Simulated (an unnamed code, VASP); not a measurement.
**Ti13Al3: VASP beside the unnamed code**

One calculation is typed for both programs; each brings its own data sets. How far apart do they land? The cell is taken from a series of runs on this material, whose earlier steps may have relaxed, scaled, displaced or heated it; both programs get it as it stands.

Main program and level: unnamed code; plane waves, with VASP 6.6.1 beside it; PBE.

### Step 1. Starting point

It takes space group Cm (No. 8, monoclinic). The conventional cell has a = 10.150 Å, b = 9.269 Å, c = 7.752 Å, α = 90.00°, β = 130.89°, γ = 90.00°. Nearest to Al lie 2 Al at 2.87 Å and 10 Ti at 2.87 to 2.93 Å. Nearest to Al lie 1 Al at 2.87 Å and 11 Ti at 2.87 to 2.93 Å. Ti has 2 Al at 2.87 Å and 10 Ti at 2.87 to 2.93 Å nearest. Ti has 11 Ti at 2.87 to 2.93 Å and 1 Al at 2.93 Å nearest. Nearest to Ti lie 11 Ti at 2.87 to 2.93 Å and 1 Al at 2.93 Å. Nearest to Ti lie 3 Al at 2.87 to 2.93 Å and 9 Ti at 2.87 to 2.93 Å. It derives from Ti. As first built, before any earlier steps moved the atoms or strained the cell (in the runner's words): kind random alloy; site Ti; solute Al; x 0.1875; order random; lattice volume linear between typed atomic volumes. Farther neighbours are not listed.

### Step 2. VASP: relaxation of cell and atoms, PBE

The relaxed volume is the usual yardstick between codes: in a stiff, nearly cubic crystal its relative difference is about their pressure difference at one cell divided by the bulk modulus.

Lines of VASP's logs that name or quote its potential files are left out.

INCAR reads:

```
SYSTEM = Ti13Al3
PREC = Accurate
ENCUT = 500
EDIFF = 1E-07
NELM = 120
ISMEAR = -1
SIGMA = 0.08
LREAL = .FALSE.
ALGO = Normal
GGA = PE
NBANDS = 102
LASPH = .TRUE.
LORBIT = 11
LWAVE = .FALSE.
LCHARG = .FALSE.
ISIF = 3
IBRION = 2
NSW = 80
EDIFFG = -0.005
GGA_COMPAT = .FALSE.
NELMIN = 4
KPAR = 4
```

POSCAR reads:

```
Ti13Al3
1.0
   -4.3952000000      2.5375700000      4.6343940000
   -4.3952000000      2.5375700000     -4.6343940000
   -2.9301330000     -5.0751400000      4.6343940000
Al Ti
3 13
Direct
    0.8750000107      0.6250000320      0.7500000213
    0.0833332781      0.5833332989      0.0000000208
    0.5833332781      0.0833332989      0.0000000208
    0.3750000107      0.1250000320      0.7500000213
    0.2499999787      0.7499999360      0.4999999573
    0.7499999787      0.2499999360      0.4999999573
    0.6249999893      0.8749999680      0.2499999787
    0.1249999893      0.3749999680      0.2499999787
    0.5000000000      0.5000000000      0.0000000000
    0.0000000000      0.0000000000      0.0000000000
    0.3333332994      0.3333333629      0.5000000635
    0.8333332994      0.8333333629      0.5000000635
    0.7083332674      0.4583332669      0.2499999995
    0.2083332674      0.9583332669      0.2499999995
    0.9583333427      0.2083332769      0.7500000421
    0.4583332348      0.7083333848      0.7500000421
```

KPOINTS reads:

```
Automatic mesh
0
Gamma
4 4 4
0 0 0
```

Potentials, in the order of the species: Al and Ti_sv (PBE family, release 64).

On the command line:

```console
mpirun -np 4 vasp_std
```

Numbers of over 12 decimals in the logs are rounded to 6 here.

What it wrote:

```text
[banner, memory and clock lines left out]
running    4 mpi-ranks, on    1 nodes
 distrk:  each k-point on    1 cores,    4 groups
 distr:  one band on    1 cores,    1 groups

 POSCAR found type information on POSCAR AlTi
 POSCAR found :  2 types and      16 ions
 LDA part: xc-table for (Slater+PW92), standard interpolation
 POSCAR, INCAR and KPOINTS ok, starting setup
 FFT: planning ... GRIDC
 FFT: planning ... GRID_SOFT
 FFT: planning ... GRID
 WAVECAR not read
 entering main loop
       N       E                     dE             d eps       ncg     rms          rms(c)
DAV:   1     0.235694248311E+04    0.23569E+04   -0.78007E+04  4896   0.189E+03
DAV:   2     0.212059658817E+03   -0.21449E+04   -0.21002E+04  4896   0.615E+02
DAV:   3    -0.778229949705E+02   -0.28988E+03   -0.27668E+03  7556   0.197E+02
DAV:   4    -0.126291182437E+03   -0.48468E+02   -0.47646E+02  7200   0.678E+01
DAV:   5    -0.130938153470E+03   -0.46470E+01   -0.46250E+01  7688   0.174E+01    0.309E+01
DAV:   6    -0.115028249472E+03    0.15910E+02   -0.82826E+01  6576   0.413E+01    0.716E+00
DAV:   7    -0.116056916490E+03   -0.10287E+01   -0.14415E+01  7096   0.186E+01    0.986E+00
DAV:   8    -0.115263022783E+03    0.79389E+00   -0.57545E+00  6736   0.946E+00    0.574E+00
DAV:   9    -0.115351841464E+03   -0.88819E-01   -0.11488E+00  6648   0.646E+00    0.335E+00
DAV:  10    -0.115447718670E+03   -0.95877E-01   -0.16857E+00  6592   0.904E+00    0.307E+00
DAV:  11    -0.115347085007E+03    0.10063E+00   -0.75161E-01  7008   0.509E+00    0.114E+00
DAV:  12    -0.115341896948E+03    0.51881E-02   -0.16816E-01  6808   0.251E+00    0.585E-01
DAV:  13    -0.115347610558E+03   -0.57136E-02   -0.41085E-02  6464   0.136E+00    0.287E-01
DAV:  14    -0.115347243126E+03    0.36743E-03   -0.84929E-03  6568   0.733E-01    0.133E-01
DAV:  15    -0.115347499117E+03   -0.25599E-03   -0.19335E-03  7424   0.271E-01    0.763E-02
DAV:  16    -0.115347492647E+03    0.64705E-05   -0.84389E-04  6600   0.215E-01    0.463E-02
DAV:  17    -0.115347479257E+03    0.13390E-04   -0.17388E-04  6648   0.948E-02    0.166E-02
DAV:  18    -0.115347482486E+03   -0.32299E-05   -0.44507E-05  7416   0.447E-02    0.156E-02
DAV:  19    -0.115347480892E+03    0.15949E-05   -0.20200E-05  6496   0.363E-02    0.591E-03
DAV:  20    -0.115347481398E+03   -0.50658E-06   -0.29833E-06  6752   0.105E-02    0.292E-03
DAV:  21    -0.115347481927E+03   -0.52895E-06   -0.59244E-07  5648   0.529E-03    0.188E-03
DAV:  22    -0.115347482109E+03   -0.18228E-06   -0.24248E-07  4112   0.429E-03    0.772E-04
DAV:  23    -0.115347482276E+03   -0.16652E-06   -0.84930E-08  3040   0.180E-03    0.464E-04
DAV:  24    -0.115347482302E+03   -0.26634E-07   -0.40262E-08  2960   0.146E-03
   1 F= -.11534748E+03 E0= -.11517390E+03  d E =-.115347E+03
[... from here on, the cycles between the ionic steps are left out ...]
   2 F= -.11545211E+03 E0= -.11528648E+03  d E =-.104631E+00
  15 F= -.11556340E+03 E0= -.11539930E+03  d E =-.279655E-03
  16 F= -.11556353E+03 E0= -.11539935E+03  d E =-.129474E-03
  17 F= -.11556354E+03 E0= -.11539933E+03  d E =-.142240E-03
  18 F= -.11556354E+03 E0= -.11539934E+03  d E =-.144898E-03
  19 F= -.11556359E+03 E0= -.11539932E+03  d E =-.480911E-04
  20 F= -.11556360E+03 E0= -.11539926E+03  d E =-.571974E-04
 curvature:  -2.10 expect dE=-0.359E-04 dE for cont linesearch -0.389E-09
 trial: gam= 0.37691 g(F)=  0.944E-05 g(S)=  0.766E-05 ort =-0.109E-06 (trialstep = 0.179E+01)
 search vector abs. value=  0.261E-04
 bond charge predicted
       N       E                     dE             d eps       ncg     rms          rms(c)
DAV:   1    -0.115563415223E+03    0.18508E-03   -0.17758E-02  5728   0.131E+00    0.107E-01
DAV:   2    -0.115563640576E+03   -0.22535E-03   -0.55584E-03  5220   0.356E-01    0.676E-02
DAV:   3    -0.115563633851E+03    0.67251E-05   -0.54808E-04  7104   0.179E-01    0.529E-02
DAV:   4    -0.115563609990E+03    0.23861E-04   -0.33645E-04  6540   0.153E-01    0.300E-02
DAV:   5    -0.115563602018E+03    0.79720E-05   -0.10848E-04  6844   0.695E-02    0.113E-02
DAV:   6    -0.115563603044E+03   -0.10258E-05   -0.30366E-05  7048   0.376E-02    0.702E-03
DAV:   7    -0.115563604985E+03   -0.19416E-05   -0.77763E-06  6520   0.186E-02    0.558E-03
DAV:   8    -0.115563605901E+03   -0.91546E-06   -0.17840E-06  7072   0.883E-03    0.512E-03
DAV:   9    -0.115563607841E+03   -0.19407E-05   -0.74030E-07  5720   0.596E-03    0.225E-03
DAV:  10    -0.115563609775E+03   -0.19336E-05   -0.16404E-06  6024   0.554E-03    0.183E-03
DAV:  11    -0.115563610111E+03   -0.33595E-06   -0.62406E-07  5376   0.469E-03    0.655E-04
DAV:  12    -0.115563610171E+03   -0.60434E-07   -0.93764E-08  2826   0.220E-03
  21 F= -.11556361E+03 E0= -.11539931E+03  d E =-.987374E-05
 trial-energy change:   -0.000010  1 .order   -0.000014   -0.000030    0.000002
 step:   1.4493(harm=  1.6595)  dis= 0.00068  next Energy=  -115.563610 (dE=-0.101E-04)
 reached required accuracy - stopping structural energy minimisation
```

OUTCAR, selected parts (step 2):

```text
ion  position               nearest neighbor table
   1  0.875  0.625  0.750-   3 2.87   2 2.87  12 2.87  11 2.87  16 2.87  15 2.87  10 2.93   5 2.93
                             7 2.93   8 2.93   9 2.93   6 2.93
   2  0.083  0.583  0.000-   4 2.87   1 2.87   7 2.87   8 2.87   9 2.87  10 2.87  14 2.93  15 2.93
                            11 2.93  16 2.93  12 2.93  13 2.93
   3  0.583  0.083  0.000-   1 2.87   4 2.87   7 2.87   8 2.87   9 2.87  10 2.87  13 2.93  16 2.93
                            12 2.93  15 2.93  11 2.93  14 2.93
   4  0.375  0.125  0.750-   2 2.87   3 2.87  11 2.87  12 2.87  15 2.87  16 2.87
   5  0.250  0.750  0.500-  12 2.87  11 2.87  14 2.87  13 2.87  15 2.87  16 2.87   1 2.93
   6  0.750  0.250  0.500-  11 2.87  12 2.87  13 2.87  14 2.87  15 2.87  16 2.87   1 2.93
   7  0.625  0.875  0.250-   2 2.87   3 2.87  13 2.87  14 2.87  11 2.87  12 2.87   1 2.93
   8  0.125  0.375  0.250-   2 2.87   3 2.87  13 2.87  14 2.87  12 2.87  11 2.87   1 2.93
   9  0.500  0.500  0.000-  13 2.87  14 2.87  16 2.87  15 2.87   2 2.87   3 2.87   1 2.93
  10  0.000  0.000  0.000-  15 2.87  16 2.87  13 2.87  14 2.87   2 2.87   3 2.87   1 2.93
  11  0.333  0.333  0.500-   6 2.87   5 2.87   4 2.87   1 2.87   7 2.87   8 2.87   2 2.93   3 2.93

  LATTYP: Found a face centered orthorhombic cell.
 ALAT       =     9.2687880000
 B/A-ratio  =     1.0951032335
 C/A-ratio  =     1.2645162815

 Subroutine GETGRP returns: Found  2 space group operations
 (whereof  2 operations were pure point group operations)

The static configuration has the point symmetry C_1h.

 Found     24 irreducible k-points:

   k-points           NKPTS =     24   k-points in BZ     NKDIM =     24   number of bands    NBANDS=    102

   dimension x,y,z NGX =    50 NGY =   50 NGZ =   54
   dimension x,y,z NGXF=   100 NGYF=  100 NGZF=  108

   ENCUT  =  500.0 eV  36.75 Ry    6.06 a.u.  12.53 12.53 13.62*2*pi/ulx,y,z

   NELECT =     165.0000    total number of electrons

 k-points in reciprocal lattice and weights: Automatic mesh
   0.00000000  0.00000000  0.00000000       0.016
   0.25000000  0.00000000 -0.00000000       0.062
  -0.00000000  0.25000000  0.00000000       0.062
   0.50000000  0.00000000 -0.00000000       0.031
  -0.00000000  0.50000000  0.00000000       0.031
   0.25000000  0.25000000  0.00000000       0.031
   0.50000000  0.25000000  0.00000000       0.062
   0.25000000  0.50000000  0.00000000       0.062
  -0.25000000  0.25000000  0.00000000       0.062
[...]
0.25000000  0.25000000  0.50000000       0.031
   0.50000000  0.50000000  0.50000000       0.016

 average (electrostatic) potential at core
       1 -71.4899       2 -71.3143       3 -71.3143       4 -72.3985       5 -72.4276
       6 -72.4974       7 -72.4817       8 -72.4978       9 -72.4290      10 -72.4052
      11 -72.5290      12 -72.5290      13 -72.4804      14 -72.4804      15 -72.4444
      16 -72.4444

 E-fermi :   8.2419

 k-point     1 :       0.0000    0.0000    0.0000
  band No.  band energies     occupation
    ...
     79       7.7327      1.99656
     80       7.8862      1.97681
     81       7.9669      1.93772
     82       8.0030      1.90384
     83       8.1154      1.65849
     84       8.4239      0.18641
     85       8.5442      0.04464
     86       8.6899      0.00736
     87       8.7050      0.00610
     88       8.7190      0.00513
    ...

 k-point     2 :       0.2500    0.0000   -0.0000
  band No.  band energies     occupation
    ...
     79       7.7547      1.99548
     80       7.8461      1.98590
     81       7.9027      1.97160
     82       7.9929      1.91481
     83       8.2946      0.68188
     84       8.4733      0.10500
     85       8.5618      0.03600
     86       8.6257      0.01636
     87       8.6814      0.00819
     88       8.7297      0.00449
    ...

 k-point     3 :      -0.0000    0.2500    0.0000
  band No.  band energies     occupation
    ...
     79       7.7455      1.99597
     80       7.8583      1.98359
     81       7.9637      1.94002
     82       8.1539      1.50060
     83       8.2386      1.02034
     84       8.4880      0.08817
     85       8.5862      0.02666
     86       8.6219      0.01716
     87       8.6534      0.01159
     88       8.7218      0.00495
    ...

  Total        0.0173001      0.0404941      0.0403936     -0.0008025      0.0000000      0.0000000
  in kB        0.1020497      0.2388667      0.2382736     -0.0047335      0.0000000      0.0000000
  external PRESSURE =       0.1930633 kB  Pullay stress =       0.0000000 kB

  energy-cutoff  :      500.00
  volume of cell :      271.61
      direct lattice vectors                 reciprocal lattice vectors
    -4.346186061  2.560517367  4.632518519    -0.042615733  0.122937692  0.107932650
    -4.346186061  2.560517367 -4.632518519    -0.129958708 -0.025317041 -0.107932650
    -2.861814265 -5.059134427  4.632518519    -0.087342975 -0.148254734  0.000000000

 POSITION                                       TOTAL-FORCE (eV/Angst)
 -----------------------------------------------------------------------------------
     -8.66472      0.06387      4.63252        -0.001140     -0.000513     -0.000000
     -2.88375      1.68837     -2.31608         0.000021     -0.001284     -0.001220
     -2.88375      1.68837      2.31608         0.000021     -0.001284      0.001220
     -4.34157     -2.51327      4.63252        -0.000760      0.004745     -0.000000
     -5.87746      0.07214     -0.00000         0.000717      0.001901     -0.000000
     -5.83917      0.08114      4.63252        -0.001942      0.001289     -0.000000
     -7.17703      2.62524     -0.00000        -0.000244     -0.001277      0.000000
     -2.87708      0.04746      0.00000         0.003983      0.001437     -0.000000
     -4.29003      2.50686      0.00000         0.001914     -0.002030      0.000000
     -7.08617     -2.44655      0.00000         0.001487     -0.001455     -0.000000
     -4.37866     -0.82932      2.31746        -0.001941      0.001138     -0.002196
     -8.72485      1.73120      2.31506        -0.001941      0.001138      0.002196
     -5.72920      1.69659      2.33717         0.000379     -0.001773     -0.000718
     -5.72920      1.69659     -2.33717         0.000379     -0.001773      0.000718
     -7.26888     -0.85042      6.92520        -0.000466     -0.000129      0.000605
     -7.26888     -0.85042      2.33984        -0.000466     -0.000129     -0.000605
 -----------------------------------------------------------------------------------
    total drift:                               -0.000455      0.000110      0.000018

  FREE ENERGIE OF THE ION-ELECTRON SYSTEM (eV)
  ---------------------------------------------------
  free  energy   TOTEN  =      -115.5636101713 eV

  energy  without entropy=     -115.2350083293  energy(sigma->0) =     -115.39930925

 reached required accuracy - stopping structural energy minimisation

 total charge
# of ion       s       p       d       tot
------------------------------------------
    1        0.417   0.398   0.000   0.814
    2        0.416   0.406   0.000   0.821
    3        0.416   0.406   0.000   0.821
    4        2.236   6.123   1.905  10.265
    5        2.253   6.134   1.884  10.271
    6        2.249   6.132   1.874  10.256
    7        2.225   6.116   1.897  10.238
    8        2.229   6.115   1.904  10.248
    9        2.238   6.126   1.906  10.270
   10        2.233   6.126   1.907  10.266
   11        2.231   6.112   1.893  10.236
   12        2.231   6.112   1.893  10.236
   13        2.245   6.126   1.887  10.258
   14        2.245   6.126   1.887  10.258
   15        2.237   6.124   1.899  10.260
   16        2.237   6.124   1.899  10.260
--------------------------------------------------
tot         30.336  80.806  24.636 135.779

[... 3 further parts left out ...]
```

CONTCAR:

```
Ti13Al3
   1.00000000000000
    -4.3461860605013127    2.5605173672473720    4.6325185193803771
    -4.3461860605013127    2.5605173672473720   -4.6325185193803771
    -2.8618142654973160   -5.0591344270310996    4.6325185193803771
  Al              Ti
     3    13
Direct
     0.8771052807583407    0.6244387378558353    0.7473334570974874
     0.0804769964666006    0.5820041371073457    0.0015656417199918
     0.5804384953873538    0.0820426381865924    0.0015656417199918
     0.3760437638773900    0.1278528996066010    0.7518091357292039
     0.2593402291385282    0.7620002121717709    0.5026599830332358
     0.7588154440721829    0.2567964349795089    0.4979809909073261
     0.6285951073857609    0.8662547129183522    0.2376596055325912
     0.1284428183739269    0.3726995502888778    0.2442567319149509
     0.4910109683355349    0.4940603867825827    0.0030494184470479
     0.0012088247676544    0.9828495267467600    0.9816407019791056
     0.3347748349310606    0.3399121906843638    0.5053959653425696
     0.8345162253418014    0.8401708002736227    0.5053959653425696
     0.7049854902876864    0.4493504214311604    0.2488780446164637
     0.2004723768146967    0.9538635349041504    0.2488780446164637
     0.9526747091979594    0.2187300787640243    0.7609654192004935
     0.4577646595635309    0.7136401283984529    0.7609654192004935
```

The run keeps the 2 symmetry operations of its start, so it cannot find a distortion of lower symmetry.

[end of part 1 of 2]

[Lines on the potential files, build, host, timing and source positions are cut from VASP's logs without a mark.]

[Logs are printed without paths, hosts, clocks, repeated set-up lines and the standing remarks that a program may print on its own settings, such as how far it seeks lower states.]

[Hosts, paths, dates, database ids (printed as entryN), source tags and the programs' standing remarks are cut or masked in the printed files.]

[VASP runs that did not converge can be left out without a line of their own.]
